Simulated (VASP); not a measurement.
Set up this calculation in VASP 6.6.1, as the native input.

| Item | Value |
| --- | --- |
| Task | single point |
| Functional | PBE |
| Potentials or basis | VASP PAW PBE potentials, release 64 (Ca_sv, Ni, Ge_d, H) |
| Cutoff | 520 eV |
| k mesh | 4 × 4 × 4, shifted |
| Occupations | fermi-dirac, width 0.1 eV |
| Spin | no spin polarisation |
| Dipole correction | no |
| Further INCAR settings | ALGO = Fast; EDIFF = 1e-07; NBANDS = 45 |

The structure of CaNiGeH lies in POSCAR:

```
CaNiGeH
1.0
    4.9707070000      0.0433490000      0.4926490000
   -0.7956610000      5.0117560000     -0.3733900000
   -0.7750610000      0.5191890000      4.9577820000
Ca Ni Ge H
2 2 2 2
Direct
    0.6495670000      0.6507820000      0.7948340000
    0.2139020000      0.4642100000      0.2360890000
    0.9958670000      0.9230620000      0.4022570000
    0.1809940000      0.9290950000      0.9056870000
    0.7440230000      0.1520410000      0.0211830000
    0.5081410000      0.1463170000      0.5784020000
    0.3309000000      0.7978270000      0.5155940000
    0.8217600000      0.2375480000      0.3817290000
```

The cell was built by a generator and needn't be a form met in nature.

These files were run (other wordings do the same):

INCAR

```
PREC = Accurate
ENCUT = 520
EDIFF = 1E-7
ISMEAR = -1
SIGMA = 0.1
LREAL = F
LASPH = T
NELM = 100
ALGO = Fast
ISIF = 2
LWAVE = F
LCHARG = F
GGA = PE
NBANDS = 45
```

KPOINTS

```
Automatic mesh
0
Gamma
  4 4 4
  0.5 0.5 0.5
```

Potentials or basis: VASP PAW PBE potentials, release 64 (Ca_sv, Ni, Ge_d, H).

The run is started by

```sh
$ cat potpaw_PBE.64/Ca_sv/POTCAR potpaw_PBE.64/Ni/POTCAR potpaw_PBE.64/Ge_d/POTCAR potpaw_PBE.64/H/POTCAR > POTCAR
$ mpirun -np 1 vasp_std > vasp.out
```

Results of the run:

```yaml
Pressure: 4.3 GPa
Largest_force: 1.523 eV/Å
Band_gap_on_the_k_mesh: none (metal or under the smearing width)
```

Run time: 32 min on 1 thread of Intel(R) Xeon(R) Platinum 8175M CPU @ 2.50GHz (Skylake/Cascade Lake), with other jobs on the host, peak memory 0.36 GiB.
